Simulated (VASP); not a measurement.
# A slab model of 1T-SnS2 monolayer, part 2 of 3

How does 1T-SnS2 monolayer behave as a surface?

VASP 6.6.1; r2SCAN; plane waves and PAW (S, Sn).

So far. Step 2 (Surface relaxation): The run ended after 15 ionic steps, 3.591 eV below its first step, once forces and stress met EDIFFG = -0.02.

## Step 3: Vacuum level and density of states

A static run writes the electrostatic potential without exchange and correlation (LVHAR), which is flat in the vacuum and gives the level to count from. The dipole correction cancels the field that unlike faces would set up across the vacuum.

INCAR

```
SYSTEM = SnS2
PREC = Normal
ENCUT = 340
EDIFF = 1E-06
NELM = 120
ISMEAR = -1
SIGMA = 0.05
LREAL = .FALSE.
ALGO = Normal
METAGGA = R2SCAN
LASPH = .TRUE.
NBANDS = 21
LORBIT = 11
LWAVE = .FALSE.
LCHARG = .TRUE.
IDIPOL = 3
LDIPOL = .TRUE.
DIPOL = 0.5 0.5 0.5
LVHAR = .TRUE.
LVACPOTAV = .TRUE.
LELF = .TRUE.
NEDOS = 1500
```

POSCAR

```
SnS2
1.0
    3.6630453319      0.0000000000      0.0000000000
   -1.8315226659      3.1722903126      0.0000000000
    0.0000000000      0.0000000000     19.8151668427
S Sn
2 1
Direct
    0.6666666667      0.3333333333      0.4261108454
    0.3333333333      0.6666666667      0.5738891546
    0.0000000000      0.0000000000      0.5000000000
```

KPOINTS

```
Automatic mesh
0
Gamma
12 12 1
0 0 0
```

KPOINTS_OPT

```
Line mode
14
Line-mode
Reciprocal
  0.00000000   0.00000000   0.00000000 GAMMA
  0.50000000   0.00000000   0.00000000 M

  0.50000000   0.00000000   0.00000000 M
  0.33333333   0.33333333   0.00000000 K

  0.33333333   0.33333333   0.00000000 K
  0.00000000   0.00000000   0.00000000 GAMMA
```

Potentials, in the order of the species: S and Sn (PBE family, release 64).

On the command line:

```sh
> mpirun -np 2 vasp_std
```

Log:

```text
[banner, memory and clock lines left out]
running    2 mpi-ranks, on    1 nodes
 distrk:  each k-point on    2 cores,    1 groups
 distr:  one band on    1 cores,    2 groups

 POSCAR found type information on POSCAR S Sn
 POSCAR found :  2 types and       3 ions
 [... a notice as in an earlier step ...]

 LDA part: xc-table for (None), standard interpolation
|                                                                             |
|           W    W    AA    RRRRR   N    N  II  N    N   GGGG   !!!           |
|           W    W   A  A   R    R  NN   N  II  NN   N  G    G  !!!           |
|           W    W  A    A  R    R  N N  N  II  N N  N  G       !!!           |
|           W WW W  AAAAAA  RRRRR   N  N N  II  N  N N  G  GGG   !            |
|           WW  WW  A    A  R   R   N   NN  II  N   NN  G    G                |
|           W    W  A    A  R    R  N    N  II  N    N   GGGG   !!!           |
|                                                                             |
|     The number of bands has been changed from the values supplied in        |
|     The orbitals not found in the WAVECAR file will be initialized with     |
|     random numbers, which is usually adequate. For correlated               |
|     calculations, however, you should redo the groundstate calculation.     |
|     I found NBANDS = 21. Now, NBANDS = 22.                                  |
|                                                                             |

 POSCAR, INCAR and KPOINTS ok, starting setup
 FFT: planning ... GRIDC
 FFT: planning ... GRID_SOFT
 FFT: planning ... GRID
 WAVECAR not read
 entering main loop
       N       E                     dE             d eps       ncg     rms          rms(c)
DAV:   1     0.542997477847E+02    0.54300E+02   -0.38839E+03   844   0.370E+02
DAV:   2    -0.349115496206E+02   -0.89211E+02   -0.80725E+02  1224   0.997E+01
DAV:   3    -0.452007139554E+02   -0.10289E+02   -0.10148E+02  1076   0.360E+01
DAV:   4    -0.454017617838E+02   -0.20105E+00   -0.20095E+00  1018   0.627E+00
DAV:   5    -0.454066618480E+02   -0.49001E-02   -0.48999E-02  1178   0.992E-01    0.838E+00
DAV:   6    -0.422496238784E+02    0.31570E+01   -0.10672E+00  1008   0.448E+00    0.701E+00
DAV:   7    -0.422483140842E+02    0.13098E-02   -0.35628E-01  1084   0.229E+00    0.118E+00
DAV:   8    -0.422423277449E+02    0.59863E-02   -0.20805E-02   982   0.678E-01    0.946E-01
DAV:   9    -0.422437312522E+02   -0.14035E-02   -0.31688E-03   980   0.263E-01    0.119E-01
DAV:  10    -0.422437884725E+02   -0.57220E-04   -0.12280E-04  1040   0.590E-02    0.857E-02
DAV:  11    -0.422440189262E+02   -0.23045E-03   -0.15234E-04   948   0.566E-02    0.440E-02
DAV:  12    -0.422440334741E+02   -0.14548E-04   -0.62716E-06   952   0.162E-02    0.226E-02
DAV:  13    -0.422441092557E+02   -0.75782E-04   -0.14081E-05  1006   0.176E-02    0.165E-02
DAV:  14    -0.422441140783E+02   -0.48225E-05   -0.12022E-06   898   0.721E-03    0.790E-03
DAV:  15    -0.422441235945E+02   -0.95163E-05   -0.43496E-07   806   0.423E-03    0.344E-03
DAV:  16    -0.422441442546E+02   -0.20660E-04   -0.47852E-06   992   0.105E-02    0.571E-03
DAV:  17    -0.422441502063E+02   -0.59517E-05   -0.28329E-07   906   0.377E-03    0.304E-03
DAV:  18    -0.422441545364E+02   -0.43301E-05   -0.56208E-07   912   0.510E-03    0.613E-04
DAV:  19    -0.422441558801E+02   -0.13437E-05   -0.23847E-07   790   0.329E-03    0.692E-04
DAV:  20    -0.422441538609E+02    0.20193E-05   -0.39195E-07   830   0.429E-03    0.811E-04
DAV:  21    -0.422441550420E+02   -0.11811E-05   -0.21926E-07   810   0.303E-03    0.330E-04
DAV:  22    -0.422441533930E+02    0.16491E-05   -0.11571E-07   750   0.242E-03    0.217E-04
DAV:  23    -0.422441533613E+02    0.31677E-07   -0.31876E-08   744   0.129E-03
|                                                                             |
|           W    W    AA    RRRRR   N    N  II  N    N   GGGG   !!!           |
|           W    W   A  A   R    R  NN   N  II  NN   N  G    G  !!!           |
|           W    W  A    A  R    R  N N  N  II  N N  N  G       !!!           |
|           W WW W  AAAAAA  RRRRR   N  N N  II  N  N N  G  GGG   !            |
|           WW  WW  A    A  R   R   N   NN  II  N   NN  G    G                |
|           W    W  A    A  R    R  N    N  II  N    N   GGGG   !!!           |
|                                                                             |
|     Did not find any points to average over, which means that no vacuum     |
|     field-free region was found. Please increase the size of  your cell     |
|     in the dimension of the dipole correction to obtain accurate            |
|     workfunction values.                                                    |
|                                                                             |

   1 F= -.42244153E+02 E0= -.42244153E+02  d E =-.552452E-09
 Start KPOINTS_OPT (optional k-point list driver)
k-point batch [1-19\42]
       N       E                     dE             ncg
DAV:   1    -0.778818584701E+03   -0.55278E+04      836
DAV:   2    -0.248388486428E+04   -0.17051E+04     1198
DAV:   3    -0.267855106974E+04   -0.19467E+03     1056
DAV:   4    -0.268207181866E+04   -0.35207E+01     1020
DAV:   5    -0.268215531878E+04   -0.83500E-01     1226
DAV:   6    -0.268215740762E+04   -0.20888E-02     1060
DAV:   7    -0.268215748058E+04   -0.72963E-04     1268
DAV:   8    -0.268215748359E+04   -0.30059E-05      846
DAV:   9    -0.268215748373E+04   -0.14451E-06      748
[...]
k-point batch [39-42\42]
       N       E                     dE             ncg
DAV:   1     0.536923097897E+04   -0.21060E+03      176
DAV:   2     0.503112414055E+04   -0.33811E+03      226
DAV:   3     0.498468242588E+04   -0.46442E+02      224
DAV:   4     0.498391890660E+04   -0.76352E+00      188
DAV:   5     0.498389665002E+04   -0.22257E-01      264
DAV:   6     0.498389628975E+04   -0.36026E-03      214
DAV:   7     0.498389628523E+04   -0.45278E-05      280
DAV:   8     0.498389628518E+04   -0.41339E-07      164
```

Elapsed: 64 s, on 2 MPI ranks of Intel Xeon 6975P-C (Granite Rapids), shared host; peak memory 0.34 GiB; 2.1 min of CPU time.

Parts of OUTCAR (step 3):

```text
  LATTYP: Found a hexagonal cell.
 ALAT       =     3.6630453319
 C/A-ratio  =     5.4094790119

The static configuration has the point symmetry D_3d.

 Found     19 irreducible k-points:

   k-points           NKPTS =     19   k-points in BZ     NKDIM =     19   number of bands    NBANDS=     22

   dimension x,y,z NGX =    18 NGY =   18 NGZ =   90
   dimension x,y,z NGXF=    36 NGYF=   36 NGZF=  180

   ENCUT  =  340.0 eV  24.99 Ry    5.00 a.u.   5.51  5.51 29.79*2*pi/ulx,y,z

   NELECT =      16.0000    total number of electrons

 dipolmoment           0.000000      0.000000     -0.000000 electrons x Angstroem

 E-fermi :  -3.0606

 k-point     1 :       0.0000    0.0000    0.0000
  band No.  band energies     occupation
    ...
      4      -4.9035      2.00000
      5      -4.5926      2.00000
      6      -4.5926      2.00000
      7      -4.1934      2.00000
      8      -4.1934      2.00000
      9      -1.1058      0.00000
     10       0.3219      0.00000
     11       1.8559      0.00000
     12       1.8560      0.00000
     13       2.9589      0.00000
    ...

 k-point     2 :       0.0833    0.0000    0.0000
  band No.  band energies     occupation
    ...
      4      -5.1881      2.00000
      5      -4.8613      2.00000
      6      -4.8337      2.00000
      7      -4.4733      2.00000
      8      -4.1138      2.00000
      9      -0.8301      0.00000
     10       0.7203      0.00000
     11       1.7673      0.00000
     12       2.0415      0.00000
     13       3.1009      0.00000
    ...

  Total        0.0146165      0.0146165     -0.0526084      0.0000000      0.0000000     -0.0000000
  in kB        0.1017047      0.1017047     -0.3660604      0.0000000      0.0000000     -0.0000000
  external PRESSURE =      -0.0542170 kB  Pullay stress =       0.0000000 kB

  energy-cutoff  :      340.00
  volume of cell :      230.26
      direct lattice vectors                 reciprocal lattice vectors
     3.663045332  0.000000000  0.000000000     0.272996894  0.157614831  0.000000000
    -1.831522666  3.172290313  0.000000000     0.000000000  0.315229661  0.000000000
     0.000000000  0.000000000 19.815166843     0.000000000  0.000000000  0.050466393

 POSITION                                       TOTAL-FORCE (eV/Angst)
 -----------------------------------------------------------------------------------
      1.83152      1.05743      8.44346        -0.000000      0.000000      0.016630
     -0.00000      2.11486     11.37171         0.000000      0.000000     -0.016630
      0.00000      0.00000      9.90758         0.000000      0.000000      0.000000
 -----------------------------------------------------------------------------------
    total drift:                                0.000000      0.000000     -0.000000

  FREE ENERGIE OF THE ION-ELECTRON SYSTEM (eV)
  ---------------------------------------------------
  free  energy   TOTEN  =       -42.2441533613 eV

  energy  without entropy=      -42.2441533607  energy(sigma->0) =      -42.24415336

 vacuum level on the upper side and lower side of the slab         3.032         3.032

 total charge
# of ion       s       p       d       tot
------------------------------------------
    1        1.351   2.367   0.000   3.717
    2        1.351   2.367   0.000   3.717
    3        1.178   1.543   0.415   3.136
--------------------------------------------------
tot          3.880   6.276   0.415  10.571

[... 1 part as in an earlier step ...]

[... 7 further parts left out ...]
```

This step gave:

```
electronic cycles                                 : 23
free energy (TOTEN)                               : -42.24 eV
Fermi energy                                      : -3.061 eV
least gap on mesh and path                        : 1.963 eV
least direct gap on mesh and path                 : 2.217 eV
vacuum levels                                     : 3.032, 3.032 eV
ionisation potentials of the upper and lower face : 7.114, 7.114 eV
electron affinities of the upper and lower face   : 5.151, 5.151 eV
```

The electronic bands at the labelled points (eV, zero at the valence-band top; v1 is the highest filled band, c1 the lowest empty one):

| point | v4 | v3 | v2 | v1 | c1 | c2 | c3 | c4 |
| --- | --- | --- | --- | --- | --- | --- | --- | --- |
| Γ | -0.51 | -0.51 | -0.11 | -0.11 | 2.98 | 4.40 | 5.94 | 5.94 |
| 0.46 of the way | -1.59 | -1.54 | -0.61 | -0.04 | 3.14 | 5.53 | 6.80 | 6.92 |
| M | -2.33 | -2.03 | -0.48 | -0.25 | 1.96 | 5.37 | 6.92 | 7.06 |
| 0.54 of the way | -3.21 | -2.41 | -0.74 | -0.44 | 2.82 | 6.59 | 6.82 | 7.40 |
| K | -3.64 | -3.21 | -0.62 | -0.62 | 3.14 | 6.86 | 6.86 | 8.26 |
| 0.46 of the way | -2.82 | -1.43 | -0.89 | -0.29 | 3.30 | 6.22 | 6.84 | 7.07 |
| Γ | -0.51 | -0.51 | -0.11 | -0.11 | 2.98 | 4.40 | 5.94 | 5.94 |

Of the projections kept (S, Sn), the largest for each band there; the rest of the weight can lie on other orbitals:

```
point      v4      v3      v2      v1       c1       c2       c3       c4
    Γ  S 0.76  S 0.76  S 0.84  S 0.84   S 0.52  Sn 0.74  Sn 0.87  Sn 0.87
    M  S 0.59  S 0.71  S 0.87  S 0.86  Sn 0.57  Sn 0.64  Sn 0.82  Sn 0.68
    K  S 0.60  S 0.55  S 0.89  S 0.89   S 0.55  Sn 0.57  Sn 0.57  Sn 0.66
    Γ  S 0.76  S 0.76  S 0.84  S 0.84   S 0.52  Sn 0.74  Sn 0.87  Sn 0.87
```

The density of states has structure finer than the step of the table below, so its rows give means over 0.5 eV, whole bins alone (the curve runs from -12.0 to 9.92 eV). Peaks (eV: height): total -11.56: 5.60, -0.34: 6.34, 6.87: 6.63, 9.84: 4.59; S s -11.56: 3.64; S p -2.10: 1.40, -0.34: 3.42, 3.11: 0.916, 6.87: 0.901; Sn s -6.67: 0.916, -6.35: 0.425, -5.71: 0.394, 3.11: 0.723; Sn p -2.10: 0.662, 5.83: 0.970, 6.47: 0.927, 6.87: 1.77.

Means over bins of 0.080 eV. The density of states by energy, zero at the valence-band top; means over each step; values in states/eV/cell:

```
energy (eV)    total      S s      S p     Sn s     Sn p     Sn d
      -11.5     3.02     1.97   0.0141   0.0459    0.112   0.0721
      -11.0   0.0193   0.0127   8.0e-5   2.2e-4   6.7e-4   4.7e-4
      -10.5        0        0        0        0        0        0
      -10.0        0        0        0        0        0        0
       -9.5        0        0        0        0        0        0
       -9.0        0        0        0        0        0        0
       -8.5        0        0        0        0        0        0
       -8.0        0        0        0        0        0        0
       -7.5  0.00219   2.6e-5   3.2e-4  0.00130        0        0
       -7.0    0.896   0.0380    0.137    0.493  0.00146  0.00560
       -6.5     1.08   0.0839    0.167    0.547  0.00798  0.00784
       -6.0    0.614   0.0752   0.0944    0.284  0.00733  0.00319
       -5.5    0.615    0.103   0.0961    0.257  0.00484  0.00257
       -5.0    0.779    0.153    0.133    0.266   9.4e-4  0.00599
       -4.5    0.484   0.0165    0.144  0.00606    0.126  0.00157
       -4.0     1.71   0.0387    0.535  0.00105    0.438   0.0191
       -3.5     1.20   0.0326    0.391  0.00146    0.277   0.0248
       -3.0     1.55   0.0315    0.536  0.00530    0.362   0.0274
       -2.5     2.13   0.0272    0.802  0.00672    0.490   0.0317
       -2.0     2.47   0.0452    0.992  0.00695    0.473   0.0386
       -1.5     1.10  0.00949    0.474  0.00391    0.189   0.0290
       -1.0     2.39   0.0121     1.16  0.00774    0.160    0.107
       -0.5     5.26   0.0158     2.77  0.00471    0.118    0.301
        0.0     1.77  0.00164    0.984   5.0e-4   0.0113    0.131
        0.5  0.00345        0  0.00197        0   1.5e-5   2.5e-4
        1.0        0        0        0        0        0        0
        1.5  0.00197   1.4e-5   4.9e-4   5.9e-4        0   6.7e-5
        2.0    0.377  0.00463   0.0979    0.111  0.00342   0.0134
        2.5    0.833  0.00880    0.242    0.237   0.0190   0.0228
        3.0     1.86   0.0233    0.637    0.522   0.0383   0.0325
        3.5    0.936   0.0308    0.327    0.266   0.0262   0.0169
        4.0  0.00346   3.1e-4   5.4e-4   4.2e-4   7.9e-4   1.6e-5
        4.5   0.0767  0.00893  0.00250        0   0.0288   1.7e-4
        5.0    0.231   0.0235   0.0138   5.5e-4   0.0844   6.6e-4
        5.5     1.32    0.108    0.127  0.00980    0.418  0.00560
        6.0     1.70   0.0961    0.184  0.00850    0.609  0.00799
        6.5     2.55   0.0898    0.355  0.00414    0.814   0.0310
        7.0     4.90   0.0716    0.651  0.00445     1.31    0.193
        7.5     3.54   0.0285    0.355  0.00467    0.641    0.211
        8.0     2.56   0.0119    0.201  0.00714    0.312    0.218
        8.5     2.84  0.00750    0.112  0.00540   0.0751    0.224
        9.0     2.40  0.00915   0.0898  0.00250   0.0417    0.113
        9.5     3.33   0.0187    0.137  0.00413   0.0506    0.258
```

Zero at the Fermi level. Table of planar average of the electrostatic potential by height:

height (Å), planar average of the electrostatic potential (eV) and a bar from the least value:
```
      0.0       6.09 ##############################
      0.5       6.09 ##############################
      1.0       6.09 ##############################
      1.5       6.09 ##############################
      2.0       6.09 ##############################
      2.5       6.09 ##############################
      3.0       6.09 ##############################
      3.5       6.09 ##############################
      4.0       6.09 ##############################
      4.5       6.09 ##############################
      5.0       6.09 ##############################
      5.5       6.09 ##############################
      6.0       6.08 ##############################
      6.5       6.01 ##############################
      7.0       5.67 #############################
      7.5       4.05 ##########################
      8.0      -3.70 ############
      8.5      -9.82 
      9.0      -6.97 #####
      9.5      -7.94 ####
     10.0      -9.20 #
     10.5      -6.81 ######
     11.0      -8.28 ###
     11.5      -8.93 ##
     12.0       0.22 ###################
     12.5       4.93 ############################
     13.0       5.86 ##############################
     13.5       6.05 ##############################
     14.0       6.08 ##############################
     14.5       6.09 ##############################
     15.0       6.09 ##############################
     15.5       6.09 ##############################
     16.0       6.09 ##############################
     16.5       6.09 ##############################
     17.0       6.09 ##############################
     17.5       6.09 ##############################
     18.0       6.09 ##############################
     18.5       6.09 ##############################
     19.0       6.09 ##############################
     19.5       6.09 ##############################
```

Density of states in the PAW spheres, an atom over height of the layer and energy from the Fermi level.

Values in states/eV, 22 rows by 3 columns, each cell a mean:
```
0.00 0.00 0.00
0.00 0.00 0.00
0.00 0.00 0.00
0.05 0.01 0.05
0.96 0.27 0.96
1.34 0.41 1.34
0.70 0.29 0.70
0.22 0.17 0.22
0.34 0.32 0.34
0.58 0.60 0.58
0.41 0.52 0.41
0.30 0.41 0.30
0.24 0.34 0.24
0.24 0.35 0.24
0.28 0.46 0.28
0.10 0.17 0.10
0.10 0.19 0.10
0.13 0.27 0.13
0.10 0.28 0.10
0.08 0.29 0.08
0.10 0.41 0.10
0.17 0.88 0.17
```
Columns: height of the layer (Å) from 8.4 to 11.4; rows upwards: energy from the Fermi level (eV) from -7.9 to 0.5.

ELF in the ca plane at fractional y = 0.000, with atoms of Sn within 0.2 Å of it. It is the smooth field of the valence electrons, not physical close to the nuclei.

Ten even steps from '0' (0.00) to '9' (0.76), each cell a mean:
```
00000000000000000000268999852000000000000000
00000000000000000012468999864210000000000000
00000000000000001356778767877653100000000000
00000000000011024789987434799986310000000000
00000000000000035899996313799998520000000000
00000000000000025799997324799997420100000000
00000000000000012578887656788764200000000000
00000000000000000134578888865421000000000000
00000000000000000001368999852100000000000000
00000000000000000000268999852000000000000000
```
Columns run along c (16.0 Å, from fractional 0.06 to 0.87 of the cell), rows up along a (3.7 Å). Atoms in or near the plane, at fractional coordinates: Sn at (0.50, 0.00).

Valence density in the ca plane at fractional y = 0.000, with atoms of Sn within 0.2 Å of it. It is the smooth field of the valence electrons, not physical close to the nuclei.

Values in e/Å³, 6 rows by 16 columns, each cell a mean:
```
0.00 0.00 0.00 0.00 0.00 0.00 0.02 0.11 0.13 0.13 0.11 0.02 0.00 0.00 0.00 0.00
0.00 0.00 0.00 0.00 0.00 0.00 0.05 0.20 0.23 0.23 0.19 0.05 0.00 0.00 0.00 0.00
0.00 0.00 0.00 0.00 0.00 0.01 0.09 0.32 0.20 0.21 0.32 0.09 0.01 0.00 0.00 0.00
0.00 0.00 0.00 0.00 0.00 0.01 0.08 0.29 0.21 0.21 0.29 0.08 0.00 0.00 0.00 0.00
0.00 0.00 0.00 0.00 0.00 0.00 0.04 0.16 0.22 0.22 0.16 0.03 0.00 0.00 0.00 0.00
0.00 0.00 0.00 0.00 0.00 0.00 0.02 0.10 0.09 0.09 0.10 0.01 0.00 0.00 0.00 0.00
```
Columns run along c (16.0 Å, from fractional 0.06 to 0.87 of the cell), rows up along a (3.7 Å). Atoms in or near the plane, at fractional coordinates: Sn at (0.50, 0.00).

Electrostatic potential energy in the ca plane at fractional y = 0.000, with atoms of Sn within 0.2 Å of it. With pseudopotentials it is smooth inside the atoms' cores, unlike the true potential.

Values in eV, 6 rows by 16 columns, each cell a mean:
```
  3   3   3   3   3   3   2  -4 -29 -28  -3   2   3   3   3   3
  3   3   3   3   3   3   2  -1 -14 -14  -1   2   3   3   3   3
  3   3   3   3   3   3   1  -4  -2  -2  -3   1   3   3   3   3
  3   3   3   3   3   3   2  -3  -4  -4  -3   2   3   3   3   3
  3   3   3   3   3   3   2  -2 -21 -20  -1   2   3   3   3   3
  3   3   3   3   3   3   2  -5 -30 -29  -4   2   3   3   3   3
```
Columns run along c (16.0 Å, from fractional 0.06 to 0.87 of the cell; values clipped at the 3rd and 97th percentile), rows up along a (3.7 Å). Atoms in or near the plane, at fractional coordinates: Sn at (0.50, 0.00).

The map of layer states is cut here 0.5 eV above the Fermi level, so it leaves out the states above that.

The vacuum level lies 7.11 eV above the highest filled level at the upper face; both faces agree, as the slab has next to no dipole.

The program found no field-free point at its default tolerance, but its printed level agrees with the flat part of the planar average.

(Part 2 of 3 ends here.)

[Lines on the potential files, build, host, timing and source positions are cut from VASP's logs without a mark.]

[Logs are printed without paths, hosts, clocks, repeated set-up lines and the standing remarks that a program may print on its own settings, such as how far it seeks lower states.]

[Hosts, paths, dates, database ids (printed as entryN), source tags and the programs' standing remarks are cut or masked in the printed files.]

[Runs that stopped without an error message from VASP are left out.]

[In band tables of VASP the shares of atoms and orbitals are scaled to a sum of 1 inside the atoms' spheres.]
